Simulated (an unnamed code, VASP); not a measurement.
# Ti35Fe: VASP beside the unnamed code, part 2 of 2

Aim: how closely do two programs agree when they are given the same cell, functional and k mesh? The structure shown is the end of the VASP relaxation below.

VASP 6.6.1 and the unnamed code.

So far: The structure; VASP: relaxation, PBEsol.

In doubt: too few empty bands were carried, so the values of those runs are not to be relied on.

**3. The unnamed code: single point, PBEsol**

Level of this step: the unnamed code beside VASP: Kohn-Sham DFT, plane waves, PBEsol (unnamed code).

The unnamed code runs on its default PAW (the set named soft_2) files.

The same cell, functional, mesh and smearing now go to the unnamed code, which takes its cutoff from its data sets.

input.yaml

```yaml
crystal:
  lattice:
    - [8.6637891, 0.0, 0.0]
    - [-4.33189455, 7.50306145, 0.0]
    - [0.0, 0.0, 9.15942453]
  atoms:
    - { symbol: Fe, position: [5.0e-07, 0.99999939, 9.8e-07], spin: 0.6 }
    - { symbol: Ti, position: [3.7e-07, 0.9999989, 0.49999847] }
    - { symbol: Ti, position: [0.99526182, 0.32650459, 9.2e-07] }
    - { symbol: Ti, position: [0.0016592, 0.33372977, 0.49999903] }
    - { symbol: Ti, position: [0.99526158, 0.66875857, 1.16e-06] }
    - { symbol: Ti, position: [0.00166083, 0.66793383, 0.49999891] }
    - { symbol: Ti, position: [0.33124082, 0.00473585, 9.5e-07] }
    - { symbol: Ti, position: [0.33206874, 0.99833914, 0.49999896] }
    - { symbol: Ti, position: [0.33124145, 0.32650241, 8.5e-07] }
    - { symbol: Ti, position: [0.33206954, 0.3337286, 0.49999912] }
    - { symbol: Ti, position: [0.33333308, 0.66666872, 4.5e-07] }
    - { symbol: Ti, position: [0.33333359, 0.66666798, 0.49999962] }
    - { symbol: Ti, position: [0.67349408, 0.00473669, 5.5e-07] }
    - { symbol: Ti, position: [0.66626981, 0.99833968, 0.49999958] }
    - { symbol: Ti, position: [0.66666742, 0.33333422, 9.4e-07] }
    - { symbol: Ti, position: [0.66666816, 0.33333508, 0.49999922] }
    - { symbol: Ti, position: [0.67349865, 0.66875832, 5.9e-07] }
    - { symbol: Ti, position: [0.66627224, 0.66793018, 0.49999947] }
    - { symbol: Ti, position: [0.10833356, 0.21666749, 0.2464312] }
    - { symbol: Ti, position: [0.10833368, 0.21666865, 0.75356869] }
    - { symbol: Ti, position: [0.11160416, 0.55580395, 0.24766557] }
    - { symbol: Ti, position: [0.1116045, 0.55580392, 0.75233456] }
    - { symbol: Ti, position: [0.10833409, 0.8916651, 0.24642926], spin: 0.6 }
    - { symbol: Ti, position: [0.10833455, 0.89166436, 0.75357052], spin: 0.6 }
    - { symbol: Ti, position: [0.44620546, 0.22310099, 0.25160865] }
    - { symbol: Ti, position: [0.44620676, 0.22310157, 0.74839136] }
    - { symbol: Ti, position: [0.44419854, 0.5558035, 0.24766555] }
    - { symbol: Ti, position: [0.44419895, 0.55580433, 0.75233451] }
    - { symbol: Ti, position: [0.4441957, 0.88839513, 0.24766541] }
    - { symbol: Ti, position: [0.44419651, 0.88839496, 0.75233462] }
    - { symbol: Ti, position: [0.77689669, 0.22310336, 0.25160906] }
    - { symbol: Ti, position: [0.77689613, 0.22310295, 0.74839106] }
    - { symbol: Ti, position: [0.77689858, 0.55379498, 0.25160857] }
    - { symbol: Ti, position: [0.77689786, 0.5537945, 0.74839159] }
    - { symbol: Ti, position: [0.78333206, 0.89166452, 0.2464305] }
    - { symbol: Ti, position: [0.78333031, 0.89166386, 0.75356954], spin: 0.6 }
hamiltonian:
  xc: pbesol
  pseudopotentials: { kind: paw }
magnetization:
  spin_polarized: true
kpoints:
  mp_grid: { grid: [5, 5, 4] }
scf:
  occupations: { method: methfessel_paxton, width: 0.2 }
  n_extra_bands: 16
output:
  forces: true
  eigenvalues: true
```

Started as:

```bash
$ dft run input.yaml --threads 8 --pin off --max-ram 18432MiB --backend cpu --events-out ev --progress --plain --runs-dir out
```

Numbers of over 12 decimals in the logs are rounded to 6 here.

Log:

```text
Warning: the band count 234 (scf.n_extra_bands) hosts the net moment |M| = 2.4000 μB (N_el = 436) but caps the reachable moment at 2·n_bands − N_el = 32.0000 μB, below the 264 bands that the automatic rule leaves for it — a moment growing past the seed, or the majority channel's smearing tail, pins there with fewer empty majority states than that count leaves; raise or omit scf.n_extra_bands unless the cap is intended
scf.n_extra_bands = 16 over 218 filled bands (N_el = 436.0): the run solves 234 bands
Engine: dft, aarch64-unknown-linux-gnu
Pseudopotentials: kind: paw
Pseudopotential: Fe, paw, valence charge 16, recommended cutoff 420 eV (normal), Fe.paw
Pseudopotential: Ti, paw, valence charge 12, recommended cutoff 420 eV (normal), Ti.paw
Functional definition: PBEsol
  exchange = pbesol_x
  correlation = pbesol_c
Crystal: 36 atoms, lattice volume = 595.408 Å³
Basis set: ecut = 420 eV, 11653 PW (Γ), exchange–correlation on 120×120×128 points (8 copies of the dense FFT grid, shifted against one another)
Bands: 234, of which v1, the nominal top of the filled ones, is band 218 counted from 1 (217 counted from 0)
Symmetry: 1 space group operations
Space group: P1 (ITA 1), of the structure as read, at distance tolerance 8.4e-5 Å
Magnetic group: BNS 1.1 (UNI 1), of the structure as read, at distance tolerance 8.4e-5 Å
k-points: 51 of 100 (time reversal used)
Non-local potential: Fe, projectors of the file, l = 0: 3, l = 1: 2, l = 2: 3, l = 3: 1
Non-local potential: Ti, projectors of the file, l = 0: 3, l = 1: 2, l = 2: 3, l = 3: 1
PAW form: soft (Blöchl's): semilocal exchange-correlation on the pseudo side does not see the compensation charge
PAW frozen core: Fe, regenerated for the run's functional, and the local potential with it (the file was generated under x = pbe(κ = 0.804, μ = 0.219515), c = pbe(β = 0.066725))
PAW frozen core: Ti, regenerated for the run's functional, and the local potential with it (the file was generated under x = pbe(κ = 0.804, μ = 0.219515), c = pbe(β = 0.066725))
PAW one-centre angular grid: Fe, 590 points (default); XC on 64 Gauss nodes
PAW one-centre angular grid: Ti, 590 points (default); XC on 64 Gauss nodes
Initial density: superposition of atomic densities (chi_scale 0.1, normalization cell)
Starting moments: Σ|m| = 2.4 μB on 4 of 36 sites
Initial wavefunctions: pseudopotential atomic-orbital guess
Functional: x = pbesol(κ = 0.804, μ = 0.123457), c = pbesol(β = 0.046)
SCF iter   1: F=—  HF=-91043.776945 eV  |F-HF|=—  |Δ(HF+E_count)|=         —  Δρ=4.14e-2 (↑3.56e-2 ↓4.14e-2)  dr2=2.65e1  dr2_m=2.57e0  M=2.671 μB ∫|m|=3.096 μB  β_m=0.30  ethr=3.10e-3  ⟨swp⟩=6.4  Hψ=91437  notcnv=0
Mixer restart at iter 1: flushing history
preconditioner: auto → Kerker (q_TF=auto, 2.590 Å⁻¹)  [metal: Δε(μ)=0.002 eV  Ē_g=2.315 eV  σ=0.200 eV  W_gap=0.01  n_scr=162 (ndim 8)  ℏωp=18.5 eV  f_vac=0.000  D(μ)=34.95/eV (n_scr^D=362)]
spin=Collinear: Kerker preconditioning applied to the charge; magnetization (m = ρ↑ − ρ↓) channel mixes plain (no charge-response kernel on spin).
SCF iter   2: F=—  HF=-91037.455137 eV  |F-HF|=—  |Δ(HF+E_count)|=    6.32e0  Δρ=2.99e-2 (↑2.99e-2 ↓2.93e-2)  dr2=9.43e0  dr2_m=2.81e0  M=3.126 μB ∫|m|=3.546 μB  β_m=0.59  ethr=3.10e-3  ⟨swp⟩=2.0  Hψ=38038  notcnv=0
SCF iter   3: F=—  HF=-91035.222837 eV  |F-HF|=—  |Δ(HF+E_count)|=    2.23e0  Δρ=1.50e-2 (↑1.46e-2 ↓1.50e-2)  dr2=6.96e0  dr2_m=3.20e-2  M=2.645 μB ∫|m|=3.588 μB  β_m=0.53  ethr=2.16e-3  ⟨swp⟩=3.3  Hψ=61372  notcnv=0  defer=1
SCF iter   4: F=—  HF=-91034.929206 eV  |F-HF|=—  |Δ(HF+E_count)|=   2.94e-1  Δρ=8.85e-3 (↑8.85e-3 ↓6.25e-3)  dr2=1.88e0  dr2_m=2.30e-2  M=3.310 μB ∫|m|=3.740 μB  β_m=0.51  ethr=1.60e-3  ⟨swp⟩=2.4  Hψ=65582  notcnv=0  defer=1
SCF iter   5: F=—  HF=-91035.041743 eV  |F-HF|=—  |Δ(HF+E_count)|=   1.13e-1  Δρ=3.78e-3 (↑3.75e-3 ↓3.78e-3)  dr2=5.85e-1  dr2_m=4.53e-3  M=3.169 μB ∫|m|=3.658 μB  β_m=0.59  ethr=4.31e-4  ⟨swp⟩=2.0  Hψ=31368  notcnv=0
SCF iter   6: F=—  HF=-91035.128645 eV  |F-HF|=—  |Δ(HF+E_count)|=   8.69e-2  Δρ=2.43e-3 (↑1.69e-3 ↓2.43e-3)  dr2=1.60e-1  dr2_m=8.26e-3  M=3.018 μB ∫|m|=3.583 μB  β_m=0.79  ethr=1.34e-4  ⟨swp⟩=2.1  Hψ=32826  notcnv=0
SCF iter   7: F=—  HF=-91035.143777 eV  |F-HF|=—  |Δ(HF+E_count)|=   1.51e-2  Δρ=1.48e-3 (↑1.21e-3 ↓1.48e-3)  dr2=8.48e-2  dr2_m=9.99e-4  M=2.900 μB ∫|m|=3.547 μB  β_m=0.63  ethr=3.67e-5  ⟨swp⟩=2.0  Hψ=40204  notcnv=0
SCF iter   8: F=—  HF=-91035.126332 eV  |F-HF|=—  |Δ(HF+E_count)|=   1.74e-2  Δρ=1.12e-3 (↑1.12e-3 ↓9.12e-4)  dr2=3.27e-2  dr2_m=6.50e-4  M=2.828 μB ∫|m|=3.530 μB  β_m=0.64  ethr=1.94e-5  ⟨swp⟩=2.0  Hψ=33075  notcnv=0
SCF iter   9: F=—  HF=-91035.136297 eV  |F-HF|=—  |Δ(HF+E_count)|=   9.97e-3  Δρ=6.23e-4 (↑5.72e-4 ↓6.23e-4)  dr2=1.41e-2  dr2_m=1.96e-4  M=2.868 μB ∫|m|=3.547 μB  β_m=0.68  ethr=7.51e-6  ⟨swp⟩=2.0  Hψ=31062  notcnv=0
[...]
iteration 13: the input's own smearing fills from here on; a Gaussian of 0.2 eV has filled iterations ahead of it
[...]
SCF iter  17: F=—  HF=-91034.718822 eV  |F-HF|=—  |Δ(HF+E_count)|=   2.50e-4  S|Δr|=    0.00e0  Δρ=5.16e-4 (↑1.28e-4 ↓5.16e-4)  dr2=3.09e-3  dr2_m=3.49e-4  M=3.228 μB ∫|m|=3.872 μB  β_m=0.52  ethr=2.79e-8  ⟨swp⟩=4.5  Hψ=55248  notcnv=0
[...]
SCF iter  21: F=—  HF=-91034.718736 eV  |F-HF|=—  |Δ(HF+E_count)|=   1.59e-6  S|Δr|=    0.00e0  Δρ=1.89e-5 (↑1.89e-5 ↓1.58e-5)  dr2=1.13e-5  dr2_m=3.58e-7  M=3.239 μB ∫|m|=3.897 μB  β_m=0.65  ethr=1.28e-9  ⟨swp⟩=7.6  Hψ=44425  notcnv=1
SCF iter  22: F=—  HF=-91034.718736 eV  |F-HF|=—  |Δ(HF+E_count)|=   7.77e-7  S|Δr|=    0.00e0  Δρ=7.04e-6 (↑5.09e-6 ↓7.04e-6)  dr2=4.31e-7  dr2_m=1.34e-7  M=3.238 μB ∫|m|=3.898 μB  β_m=0.82  ethr=1.28e-9  ⟨swp⟩=2.5  Hψ=32756  notcnv=0
SCF iter  23: F=—  HF=-91034.718736 eV  |F-HF|=—  |Δ(HF+E_count)|=   2.66e-7  S|Δr|=    0.00e0  Δρ=7.85e-6 (↑7.85e-6 ↓6.14e-6)  dr2=2.17e-6  dr2_m=5.12e-8  M=3.238 μB ∫|m|=3.898 μB  β_m=0.82  ethr=9.88e-11  ⟨swp⟩=7.2  Hψ=45659  notcnv=4
SCF iter  24: F=—  HF=-91034.718736 eV  |F-HF|=—  |Δ(HF+E_count)|=   6.51e-8  S|Δr|=    0.00e0  Δρ=2.33e-6 (↑2.33e-6 ↓2.24e-6)  dr2=1.65e-7  dr2_m=1.28e-8  M=3.238 μB ∫|m|=3.899 μB  β_m=0.83  ethr=9.88e-11  ⟨swp⟩=3.7  Hψ=44574  notcnv=1
SCF iter  25: F=—  HF=-91034.718736 eV  |F-HF|=—  |Δ(HF+E_count)|=   3.47e-8  S|Δr|=    0.00e0  Δρ=3.54e-6 (↑2.73e-6 ↓3.54e-6)  dr2=6.22e-7  dr2_m=7.31e-9  M=3.238 μB ∫|m|=3.900 μB  β_m=0.62  ethr=2.29e-11  ⟨swp⟩=4.6  Hψ=69816  notcnv=0  recentre
SCF iter  26: F=-91034.718736 eV  HF=-91034.718736 eV  |F-HF|=9.10e-8  |Δ(HF+E_count)|=   2.29e-8  S|Δr|=    0.00e0  Δρ=1.78e-6 (↑1.78e-6 ↓1.78e-6)  dr2=9.23e-8  dr2_m=3.05e-9  M=3.238 μB ∫|m|=3.900 μB  ethr=2.29e-11  ⟨swp⟩=2.1  Hψ=67319  notcnv=0
SCF 1 converged in 26 iterations: F = -91034.718736 eV  dr2 = 9.23e-8
  greatest PAW one-centre occupation: 1.002 electrons in one spin orbital (limit 2), on the Fe atom at site 0 (counted from 0), in its partial waves of l = 1
WARN: the bands leave out some 5.739e-3 electrons a cell, over the threshold 1e-3 (by scf.eigensolver.empty_state_threshold): the first level above them, at 14.3859 eV, would hold -6.236e-3 of 1 at k-index 43 (spin ↑), k = (0.4000, -0.4000, 0.0000) — raise scf.n_extra_bands (try 264 bands in all)
this state was not tested for a lower state beside it, because cold or Methfessel-Paxton smearing, or corrected tetrahedra, fill the levels in a way that the test cannot read (fill_not_monotonic; see scf.lower_state_search)
SCF converged after 26 iterations
Magnetization: 3.2378 μB (219.6189 up, 216.3811 down)
Absolute magnetization: 3.9363 μB (∫|ρ↑−ρ↓|, with the PAW one-centre terms)
Spin contamination: 1.0300 ħ² per cell (⟨S²⟩ above its minimum at these occupations)
Per-site moments (μB) at R_I (Å): [(2.283721, 1.147425), (0.00830325, 1.169419), (0.047275, 1.149938), (0.035050, 1.168207), (0.047273, 1.149920), (0.035048, 1.168208), (0.047273, 1.149932), (0.035048, 1.168207), (0.047272, 1.149932), (0.035049, 1.168210), (-0.032683, 1.160409), (-0.013122, 1.174683), (0.047275, 1.149938), (0.035050, 1.168211), (-0.013265, 1.170166), (-0.00803234, 1.160311), (0.047270, 1.149920), (0. [...]
Free energy (F): -91034.718736 eV
Harris-Foulkes:  -91034.718736 eV  (|F-HF|=9.10e-8)
Internal energy: -91034.766634 eV  (E = F + TS)
E sigma→0 (E₀):  -91034.730710 eV
Entropy (-TS):   0.047898 eV (1.331 meV/atom)
Fermi energy:    13.970949 eV
--- Per-component energies (eV) ---
  E_band       = -5484.290323
  E_kinetic    = 9909.835695
  E_local      = -30326.151369  (includes V_loc(G=0)·N_el)
  E_nonlocal   = 549.951362
  E_hartree    = 12534.810947
  E_xc         = -3510.350018
  E_vxc        = -4415.712584  (∫ρ·V_xc dr)
  E_paw        = -37125.889440  (= ΣΔE_a)
  E_vpaw       = -6271.850211  (= ΣTr[D̂ρ^β])
  E_aug_tail   = 0.004558  (compensation charges beyond the density's cutoff)
  E_ewald      = -43072.036021
  E_core_change = 5.057653  (= ΣΔE_core)
  E_smearing   = 0.047898  (= −TS)
  E_closure    = -0.000000  (closes the sum)
  Σ components = -91034.718736   (vs F -91034.718736, Δ=0.00e0)
--- Forces (eV/Å), atoms counted from 1 ---
  atom   1  Fe    -0.00004049     0.00004773    -0.00004131
  atom   2  Ti    -0.00005980     0.00007348     0.00010421
  atom   3  Ti     0.00211603     0.00542032    -0.00005749
  atom   4  Ti    -0.00216582     0.01032434     0.00005345
  atom   5  Ti     0.00578835    -0.00100553    -0.00008282
  atom   6  Ti     0.00786205    -0.00720931     0.00006908
  atom   7  Ti     0.00373133    -0.00437424    -0.00007868
  atom   8  Ti     0.01005464    -0.00316147     0.00006918
  atom   9  Ti    -0.00210099     0.00547972    -0.00007271
  atom  10  Ti     0.00220102     0.01035163     0.00006285
  atom  11  Ti     0.00006177    -0.00011016    -0.00001644
  atom  12  Ti     0.00003720    -0.00007413     0.00001499
  atom  13  Ti    -0.00363295    -0.00447020    -0.00001019
  atom  14  Ti    -0.00999425    -0.00322913     0.00000450
  atom  15  Ti    -0.00003801    -0.00006595    -0.00003950
  atom  16  Ti    -0.00003327    -0.00006596     0.00003631
  atom  17  Ti    -0.00587328    -0.00092801    -0.00002129
  atom  18  Ti    -0.00791299    -0.00705553     0.00001974
  atom  19  Ti    -0.00000663     0.00652309    -0.01439807
  atom  20  Ti     0.00002136     0.00645551     0.01439051
  atom  21  Ti    -0.00060851    -0.00048867     0.00734322
  atom  22  Ti    -0.00066280    -0.00049977    -0.00734434
  atom  23  Ti     0.00554785    -0.00315729    -0.01429111
  atom  24  Ti     0.00549974    -0.00311926     0.01429053
[...]
atom  29  Ti     0.00011387     0.00080423     0.00736261
  atom  30  Ti     0.00004503     0.00083176    -0.00735964
  atom  31  Ti     0.00478142    -0.00279353     0.00489475
  atom  32  Ti     0.00481370    -0.00275285    -0.00489307
  atom  33  Ti    -0.00007321     0.00540213     0.00495830
  atom  34  Ti    -0.00001945     0.00543404    -0.00495554
  atom  35  Ti    -0.00567040    -0.00316714    -0.01435441
  atom  36  Ti    -0.00556032    -0.00312308     0.01433354
  max |Σ_I F_I| component: 4.75e-6 eV/Å
--- Band table (eV; the first three rows and the last of 102) ---
  k-point 0 ↑: bands = [... 214 lower, 13.6378, 13.6378, 13.7618, 13.7713, 13.8159, 14.0017, 14.0018, 14.0355, ... 12 higher]
  k-point 1 ↑: bands = [... 214 lower, 13.7161, 13.7162, 13.7744, 13.8193, 13.8491, 13.9967, 14.0211, 14.0211, ... 12 higher]
  k-point 2 ↑: bands = [... 214 lower, 13.7453, 13.7606, 13.7606, 13.9116, 13.9434, 14.0317, 14.0326, 14.0703, ... 12 higher]
  k-point 50 ↓: bands = [... 214 lower, 13.7612, 13.9427, 14.0226, 14.0293, 14.0999, 14.1121, 14.1173, 14.1504, ... 12 higher]
```

Wall time 42 min (8 threads of Arm Neoverse N1, shared host); peak memory 13 GiB; 5.4 h of CPU time.

Reading the cycles: dr2 is the Hartree energy of the density residual (eV), the measure of convergence; HF is the Harris–Foulkes estimate of the energy, which meets the free energy F at convergence.

**4. Differences**

Known differences besides the potentials themselves: the data sets hold 436 valence electrons in the unnamed code (default PAW (the set named soft_2) files) and 148 in VASP; the cutoff is 420 eV in the unnamed code and 300 eV in VASP (PREC = Normal, projectors in real space); the unnamed code makes its cores anew for this functional, VASP keeps those of its PBE data sets; site moments are counted in spheres of each program's own size; the unnamed code's log warns that its bands leave out some electrons. Total energies have different zeros and are not compared.

Compared:

| quantity | unnamed code | VASP | difference |
| --- | --- | --- | --- |
| total moment (μB) | -3.24 | -3.23 | -0.01 |
| moment on Fe1 (μB) | -2.28 | -2.26 | -0.02 |
| moment on Ti17 (μB) | -0.05 | -0.06 | +0.01 |
| moment on Ti3 (μB) | -0.05 | -0.06 | +0.01 |
| moment on Ti5 (μB) | -0.05 | -0.06 | +0.01 |
| moment on Ti13 (μB) | -0.05 | -0.06 | +0.01 |
| moment on Ti7 (μB) | -0.05 | -0.06 | +0.01 |
| moment on Ti9 (μB) | -0.05 | -0.06 | +0.01 |

At this near-relaxed geometry the largest component of a force difference is 12 meV/Å. Without spin-orbit coupling the overall direction of the spins is arbitrary; the signs of the unnamed code's moments are turned here to match VASP's.

**5. Results**

| Quantity | Value |
| --- | --- |
| difference in total moment (single point, PBEsol) | -0.012 μB |

What this shows: The difference in total moment is -0.012 μB (single point, PBEsol). Such differences can come from data sets, numerical settings and the points named under the comparisons, not from the functional's error against experiment.

[Lines on the potential files, build, host, timing and source positions are cut from VASP's logs without a mark.]

[Logs are printed without paths, hosts, clocks, repeated set-up lines and the standing remarks that a program may print on its own settings, such as how far it seeks lower states.]

[Hosts, paths, dates, database ids (printed as entryN), source tags and the programs' standing remarks are cut or masked in the printed files.]

[The remark on too few empty bands rests on warnings of the unnamed-code runs; the VASP runs of these pairs gave none.]
